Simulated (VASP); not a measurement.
Runs of VASP 6.6.1 on Cu5C2. The cell holds a slab with vacuum, 7 atoms: a = 2.556 Å, b = 2.556 Å, c = 29.348 Å, α = 90.00°, β = 90.00°, γ = 120.00°. The cell was built by a generator and needn't be a form met in nature.

| level | gap on the mesh (eV) | largest force (eV/Å) |
| --- | --- | --- |
| optB88-vdW | none | 0.03 |
| vdW-DF2 | none | (b) |
| rev-vdW-DF2 | none | 0.09 |
| optB86b-vdW | none | (a) |
| vdW-DF | none | 0.29 |

Alike in all rows: task single point; potentials or basis VASP PAW PBE potentials, release 64 (Cu, C); no spin polarisation; cell as given; k mesh 12 × 12 × 1; cutoff (eV) 520; smearing fermi-dirac 0.05 eV.

Q: Estimate the missing entries.

A: (a) 0.12; (b) 0.48.

Caveats: the PAW data sets were made with another functional, which shifts forces and pressure a little.

A gap of «none» marks a metal or a gap under the smearing width.

Time and hardware: 5 timed runs behind this (inputs of 7 atoms) took 8.2 to 12 min of wall time each (median 9.2 min), on one MPI rank of Intel Xeon Platinum 8488C (Sapphire Rapids). The hosts were shared with other jobs.
